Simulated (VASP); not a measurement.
The cell holds one ZrN (rock salt) (100) slab, with vacuum along c, ions free to move until forces fall under 0.03 eV/Å, no reconstruction beyond this cell, dipole correction on.

```
CELL_PARAMETERS angstrom
      3.24963     0.00000     0.00000
      0.00000     3.24963     0.00000
      0.00000     0.00000    33.43402
ATOMIC_POSITIONS crystal
  Zr 0.00000 0.50000 0.26280
  Zr 0.50000 0.00000 0.32837
  Zr 0.00000 0.50000 0.39626
  Zr 0.50000 0.00000 0.46626
  Zr 0.00000 0.50000 0.53374
  Zr 0.50000 0.00000 0.60374
  Zr 0.00000 0.50000 0.67163
  Zr 0.50000 0.00000 0.73720
  N  0.00000 0.50000 0.32758
  N  0.50000 0.00000 0.25734
  N  0.00000 0.50000 0.46469
  N  0.50000 0.00000 0.39751
  N  0.00000 0.50000 0.60249
  N  0.50000 0.00000 0.53531
  N  0.00000 0.50000 0.74266
  N  0.50000 0.00000 0.67242
```

These are PBE GGA, VASP's PBE PAW potentials (set 64) (plane waves; VASP) values and carry that method's errors. Run with 450 eV cut-off, 9×9×1 Γ-centred mesh, first-order Methfessel-Paxton smearing of 0.10 eV, potentials Zr_sv N.

Slab and bulk use different k-meshes, so the surface energy is good to a few per cent at best.

Task: Predict its surface energy, work function, band gap (on the k-mesh).

Result: 
| Quantity | Value |
|---|---|
| surface energy | 1.32 J/m² |
| work function | 2.33 eV |
| band gap (on the k-mesh) | none (metal, semimetal or under 0.01 eV) |

The cell is a thin slab with vacuum, built from ZrN (rock salt): (100) face.
